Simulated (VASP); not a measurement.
# Li3In (Pm-3m) in VASP: notebook, part 2 of 2

VASP 6.6.1.

## (3) Relaxation of cell and atoms, PBEsol, target pressure 20 GPa, at which the enthalpy is minimised

The input, INCAR:

```
SYSTEM = Li3In
ALGO = Normal
EDIFF = 1E-6
EDIFFG = -0.01
ENCUT = 600
GGA = PS
IBRION = 2
ISIF = 3
ISMEAR = 1
LASPH = .True.
LCHARG = .False.
LREAL = .False.
LWAVE = .False.
NELM = 100
NSW = 80
PREC = Accurate
PSTRESS = 200.0
SIGMA = 0.1
```

The input, KPOINTS:

```
k-points
0
Gamma
  5 5 5
  0 0 0
```

The input, POSCAR:

```
Li3In
1.0
    4.1500000000      0.0000000000      0.0000000000
    0.0000000000      4.1500000000      0.0000000000
    0.0000000000      0.0000000000      4.1500000000
In Li
1 3
Direct
    0.0000000000      0.0000000000      0.0000000000
    0.0000000000      0.5000000000      0.5000000000
    0.5000000000      0.0000000000      0.5000000000
    0.5000000000      0.5000000000      0.0000000000
```

Potentials or basis: VASP PAW PBE potentials, release 64 (In_d, Li_sv).

Launch:

```bash
cat potpaw_PBE.64/In_d/POTCAR potpaw_PBE.64/Li_sv/POTCAR > POTCAR
mpirun -np 1 vasp_std > vasp.out
```

OUTCAR:

```text
SYSTEM = Li3In
   EDIFF = 1E-6
   EDIFFG = -0.01
   ENCUT = 600
   GGA = PS
   IBRION = 2
   ISIF = 3
   ISMEAR = 1
   LASPH = .True.
   LREAL = .False.
   NELM = 100
   NSW = 80
   PREC = Accurate
   PSTRESS = 200.0

 ion  position               nearest neighbor table
   1  0.000  0.000  0.000-   2 2.93   3 2.93   4 2.93   2 2.93   3 2.93   2 2.93   4 2.93   2 2.93
                             3 2.93   4 2.93   3 2.93   4 2.93
   2  0.000  0.500  0.500-   1 2.93   1 2.93   1 2.93   1 2.93
   3  0.500  0.000  0.500-   1 2.93   1 2.93   1 2.93   1 2.93
   4  0.500  0.500  0.000-   1 2.93   1 2.93   1 2.93   1 2.93

  LATTYP: Found a simple cubic cell.
 ALAT       =     4.1500000000

  Lattice vectors:

 A1 = (   4.1500000000,   0.0000000000,   0.0000000000)
 A2 = (   0.0000000000,   4.1500000000,   0.0000000000)
 A3 = (   0.0000000000,   0.0000000000,   4.1500000000)

Analysis of symmetry for initial positions (statically):
=====================================================================
 Subroutine PRICEL returns:
 Original cell was already a primitive cell.

 Routine SETGRP: Setting up the symmetry group for a
 simple cubic supercell.

 Subroutine GETGRP returns: Found 48 space group operations
 (whereof 48 operations were pure point group operations)
 out of a pool of 48 trial point group operations.

The static configuration has the point symmetry O_h .

Analysis of symmetry for dynamics (positions and initial velocities):
=====================================================================
 Subroutine PRICEL returns:
 Original cell was already a primitive cell.

 Routine SETGRP: Setting up the symmetry group for a
 simple cubic supercell.

 Subroutine GETGRP returns: Found 48 space group operations
 (whereof 48 operations were pure point group operations)
 out of a pool of 48 trial point group operations.

The dynamic configuration has the point symmetry O_h .

 Subroutine INISYM returns: Found 48 space group operations
[... 118 lines left out ...]
 non-spin polarized calculation
 Methfessel and Paxton  Order N= 1 SIGMA  =   0.10
  energy-cutoff  :      600.00
  volume of cell :       71.47
 maximum number of plane-waves:      2401
 NGX is ok and might be reduce to    36
   NGX = 17   NGY = 17   NGZ = 17

--------------------------------------- Ionic step        1  -------------------------------------------

 number of electron      22.0000026 magnetization

 Free energy of the ion-electron system (eV)
  ---------------------------------------------------
  ext. energy  EPLUGINS =         0.00000000
  ---------------------------------------------------
  free energy    TOTEN  =        -9.58306529 eV

  energy without entropy =       -9.56833928  energy(sigma->0) =       -9.57815662

------------------------ aborting loop because EDIFF is reached ----------------------------------------

  FORCE on cell =-STRESS in cart. coord.  units (eV):
  Direction    XX          YY          ZZ          XY          YZ          ZX
  --------------------------------------------------------------------------------------
  -------------------------------------------------------------------------------------
  Total        0.2993725      0.2993725      0.2993725     -0.0000000      0.0000000      0.0000000
  in kB        6.7108594      6.7108594      6.7108594     -0.0000000      0.0000000      0.0000000
  external PRESSURE =    -193.2891406 kB  Pullay stress =     200.0000000 kB
[... 27 lines left out ...]
--------------------------------------- Ionic step        2  -------------------------------------------

 number of electron      21.9999986 magnetization

 E-fermi :   5.8392     XC(G=0):  -9.9715

 val. band max:        5.8217541059   @ k =   0.4000   0.2000   0.2000
 cond. band min:       5.9469682454   @ k =   0.4000   0.2000   0.0000
 fundamental gap:      0.1252141395
 Fermi energy:         5.8392020430

 k-point     1 :       0.0000    0.0000    0.0000
  band No.  band energies     occupation
      1     -39.2424      2.00000
      2     -39.1353      2.00000
      3     -39.1353      2.00000
      4      -8.6571      2.00000
      5      -8.6571      2.00000
      6      -8.5331      2.00000
      7      -8.5331      2.00000
      8      -8.5331      2.00000
      9      -2.0034      2.00000
     10       6.2580     -0.00000
     11       6.2580     -0.00000
     12       6.2580     -0.00000
     13      10.0638      0.00000
     14      12.0719      0.00000
[... 280 lines left out ...]
--------------------------------------- Ionic step        5  -------------------------------------------

 number of electron      21.9999987 magnetization

 Free energy of the ion-electron system (eV)
  ---------------------------------------------------
  ext. energy  EPLUGINS =         0.00000000
  ---------------------------------------------------
  free energy    TOTEN  =        -8.53578269 eV

  energy without entropy =       -8.53523044  energy(sigma->0) =       -8.53559861

 E-fermi :   6.0782     XC(G=0): -10.0914

 val. band max:        6.0624753506   @ k =   0.4000   0.2000   0.2000
 cond. band min:       6.2035130768   @ k =   0.4000   0.2000   0.0000
 fundamental gap:      0.1410377262
 Fermi energy:         6.0781915779

 k-point     1 :       0.0000    0.0000    0.0000
  band No.  band energies     occupation
      1     -38.9776      2.00000
      2     -38.8589      2.00000
      3     -38.8589      2.00000
      4      -8.4530      2.00000
      5      -8.4530      2.00000
      6      -8.3165      2.00000
      7      -8.3165      2.00000
      8      -8.3165      2.00000
      9      -1.8545      2.00000
     10       6.4966     -0.00000
     11       6.4966     -0.00000
     12       6.4966     -0.00000
     13      10.4613      0.00000
     14      12.4603      0.00000
[... 196 lines left out ...]
  energy  without entropy=       -8.5352304405  energy(sigma->0) =       -8.53559861

  enthalpy is  TOTEN    =        -2.3033479517 eV   P V=        6.2324347411

 reached required accuracy - stopping structural energy minimisation
```

OSZICAR:

```text
N       E                     dE             d eps       ncg     rms          rms(c)
DAV:   1     0.134070200567E+03    0.13407E+03   -0.11537E+04   300   0.180E+03
DAV:   2     0.678280878275E+01   -0.12729E+03   -0.12581E+03   300   0.368E+02
DAV:   3    -0.814102135377E+01   -0.14924E+02   -0.14868E+02   565   0.912E+01
[... 44 lines left out ...]
DAV:   2    -0.853639543181E+01    0.41654E-02   -0.11711E-02   391   0.192E+00    0.172E-01
DAV:   3    -0.853584122338E+01    0.55421E-03   -0.13891E-03   398   0.634E-01    0.948E-02
DAV:   4    -0.853578364902E+01    0.57574E-04   -0.14245E-04   387   0.901E-02    0.282E-02
DAV:   5    -0.853578243892E+01    0.12101E-05   -0.28562E-05   451   0.544E-02    0.109E-02
DAV:   6    -0.853578269279E+01   -0.25388E-06   -0.22259E-06   259   0.190E-02
   5 F= -.23033480E+01 E0= -.23031639E+01  d E =-.371218E-03
```

It took 25 s on 1 thread of Intel Xeon 6975P-C (Granite Rapids), shared host; peak memory 0.21 GiB.

Results:

| Property | Result |
| --- | --- |
| Free energy | -8.5358 eV |
| Relaxed volume | 12.48 Å³/atom |
| Relaxed cell | a = 3.682 Å, b = 3.682 Å, c = 3.682 Å, α = 90.00°, β = 90.00°, γ = 90.00° |
| Space group after relaxing (to 0.05 Å) | Pm-3m (No. 221) |
| Energy change on relaxing (the enthalpy is what falls) | +261.8 meV/atom |
| Ionic steps | 5 |
| Pressure after relaxing | 20.0 GPa |
| Band gap on the k mesh | none (metal or under the smearing width) |

The path:
```csv
step,energy change (eV),largest force (eV/Å),pressure (GPa),volume (Å³)
1,0.0000,0.0000,0.67,71.47
2,0.8744,0.0000,17.36,51.41
3,1.0331,0.0000,19.77,50.04
4,1.0806,0.0000,20.46,49.66
5,1.0473,0.0000,19.99,49.93
```

Final structure:
```yaml
crystal:
  lattice:
    - [3.68225, 0.00000, 0.00000]
    - [0.00000, 3.68225, 0.00000]
    - [0.00000, 0.00000, 3.68225]
  atoms:
    - { symbol: In, position: [0.00000, 0.00000, 0.00000] }
    - { symbol: Li, position: [0.00000, 0.50000, 0.50000] }
    - { symbol: Li, position: [0.50000, 0.00000, 0.50000] }
    - { symbol: Li, position: [0.50000, 0.50000, 0.00000] }
```

Caveat: the cutoff is under 1.25 times the usual one of these potentials, so pressure, stress and relaxed cells hold a basis-set (Pulay) error; the cell is relaxed towards a set pressure, so the enthalpy falls and the energy may rise; the volume moved by over 15 % at a fixed basis, so the end points are rough; the PAW data sets were made with another functional, which shifts forces and pressure a little.

## (4) Relaxation of cell and atoms, PBEsol, target pressure 40 GPa, at which the enthalpy is minimised

The input, INCAR:

```
PREC = Accurate
ENCUT = 600
EDIFF = 1E-7
ISMEAR = 1
SIGMA = 0.1
LREAL = False
LASPH = True
NELM = 100
ALGO = Normal
ISIF = 3
LWAVE = False
LCHARG = False
GGA = PS
IBRION = 2
NSW = 80
EDIFFG = -0.01
PSTRESS = 400.0
```

The input, KPOINTS:

```
Automatic mesh
0
Gamma
  5 5 5
```

POSCAR is that of step 3.

Launch:

```bash
cat potpaw_PBE.64/In_d/POTCAR potpaw_PBE.64/Li_sv/POTCAR > POTCAR
mpirun -np 1 vasp_std > vasp.out
```

It took 37 s on 1 thread of Intel Xeon 6975P-C (Granite Rapids), shared host; peak memory 0.21 GiB.

Results (log left out):

| Item | Value |
| --- | --- |
| Free energy | -7.1211 eV |
| Relaxed volume | 10.53 Å³/atom |
| Relaxed cell | a = 3.479 Å, b = 3.479 Å, c = 3.479 Å, α = 90.00°, β = 90.00°, γ = 90.00° |
| Space group after relaxing (to 0.05 Å) | Pm-3m (No. 221) |
| Energy change on relaxing (the enthalpy is what falls) | +615.5 meV/atom |
| Ionic steps | 6 |
| Pressure after relaxing | 40.0 GPa |
| Band gap on the k mesh | none (metal or under the smearing width) |

The path:
```tsv
step	energy change (eV)	largest force (eV/Å)	pressure (GPa)	volume (Å³)
1	0.0000	0.0000	0.67	71.47
2	4.9544	0.0000	77.21	35.03
3	2.4357	0.0000	39.76	42.22
4	2.5580	0.0000	41.36	41.73
5	2.4284	0.0000	39.52	42.25
6	2.4619	0.0000	39.99	42.11
```

Final structure:
```cif
data_structure
_symmetry_space_group_name_H-M 'P 1'
_symmetry_Int_Tables_number 1
_cell_length_a 3.4791
_cell_length_b 3.4791
_cell_length_c 3.4791
_cell_angle_alpha 90.000
_cell_angle_beta 90.000
_cell_angle_gamma 90.000
_cell_volume 42.11
loop_
_atom_site_label
_atom_site_type_symbol
_atom_site_fract_x
_atom_site_fract_y
_atom_site_fract_z
_atom_site_occupancy
In1 In 0.00000 0.00000 0.00000 1
Li1 Li 0.00000 0.50000 0.50000 1
Li2 Li 0.50000 0.00000 0.50000 1
Li3 Li 0.50000 0.50000 0.00000 1
```

Levels at points of the mesh, in eV from the Fermi level:
| k point | band 8 | band 9 | band 10 | band 11 | band 12 | band 13 | band 14 | band 15 |
| --- | --- | --- | --- | --- | --- | --- | --- | --- |
| (0.00, 0.00, 0.00) | -14.65 | -8.53 | 0.32 | 0.32 | 0.32 | 5.22 | 7.27 | 7.27 |

Caveat: the cutoff is under 1.25 times the usual one of these potentials, so pressure, stress and relaxed cells hold a basis-set (Pulay) error; the cell is relaxed towards a set pressure, so the enthalpy falls and the energy may rise; the volume moved by over 15 % at a fixed basis, so the end points are rough; the PAW data sets were made with another functional, which shifts forces and pressure a little.

## (5) Relaxation of cell and atoms, PBEsol, target pressure 60 GPa, at which the enthalpy is minimised

Changes to INCAR since step 4:

```diff
@@ -16,2 +16,2 @@
 EDIFFG = -0.01
-PSTRESS = 400.0
+PSTRESS = 600.0
```

The input, KPOINTS:

```
regular mesh
0
Gamma
  5 5 5
```

POSCAR is that of step 4.

Launch:

```bash
cat potpaw_PBE.64/In_d/POTCAR potpaw_PBE.64/Li_sv/POTCAR > POTCAR
mpirun -np 1 vasp_std > vasp.out
```

Run time: 33 s. Hardware: 1 thread of Intel Xeon 6975P-C (Granite Rapids), shared host; peak memory 0.22 GiB.

Results (log left out):

* Free energy: -5.7599 eV
* Relaxed volume: 9.42 Å³/atom
* Relaxed cell: a = 3.353 Å, b = 3.353 Å, c = 3.353 Å, α = 90.00°, β = 90.00°, γ = 90.00°
* Space group after relaxing (to 0.05 Å): Pm-3m (No. 221)
* Energy change on relaxing (the enthalpy is what falls): +955.8 meV/atom
* Ionic steps: 5
* Pressure after relaxing: 60.0 GPa
* Band gap on the k mesh: none (metal or under the smearing width)

The path:
```csv
step,energy change (eV),largest force (eV/Å),pressure (GPa),volume (Å³)
1,0.0000,0.0000,0.67,71.47
2,17.3236,0.0000,298.97,22.55
3,3.0891,0.0000,49.14,39.85
4,3.5879,0.0000,56.52,38.33
5,3.8231,0.0000,60.02,37.68
```

Final structure:
```
In Li
1.0
     3.35266    0.00000    0.00000
     0.00000    3.35266    0.00000
     0.00000    0.00000    3.35266
In Li
1 3
Direct
  0.00000 0.00000 0.00000
  0.00000 0.50000 0.50000
  0.50000 0.00000 0.50000
  0.50000 0.50000 0.00000
```

Levels at points of the mesh, in eV from the Fermi level:
```tsv
k point	band 7	band 8	band 9	band 10	band 11	band 12	band 13	band 14	band 15
(0.00, 0.00, 0.00)	-14.82	-14.82	-8.87	0.26	0.26	0.26	5.83	7.98	7.98
```

Caveat: the cutoff is under 1.25 times the usual one of these potentials, so pressure, stress and relaxed cells hold a basis-set (Pulay) error; the cell is relaxed towards a set pressure, so the enthalpy falls and the energy may rise; the volume moved by over 15 % at a fixed basis, so the end points are rough; the PAW data sets were made with another functional, which shifts forces and pressure a little.

## (6) Summary

```tsv
cell	target pressure	gap on the mesh (eV)	pressure (GPa)
relaxed	-	none	0.1
relaxed to 20 GPa	20 GPa	none	20.0
relaxed to 40 GPa	40 GPa	none	40.0
relaxed to 60 GPa	60 GPa	none	60.0
```

Alike in all rows: task relaxation of cell and atoms; level PBEsol; potentials or basis VASP PAW PBE potentials, release 64 (In_d, Li_sv); no spin polarisation; k mesh 5 × 5 × 5; cutoff (eV) 600; smearing methfessel-paxton 0.1 eV.

Caveats: the cutoff is under 1.25 times the usual one of these potentials, so pressure, stress and relaxed cells hold a basis-set (Pulay) error; the PAW data sets were made with another functional, which shifts forces and pressure a little; the cell is relaxed towards a set pressure, so the enthalpy falls and the energy may rise (some runs); the volume moved by over 15 % at a fixed basis, so the end points are rough (some runs).

Total energies depend on the potentials used, so only differences within one code and one set of settings carry meaning.
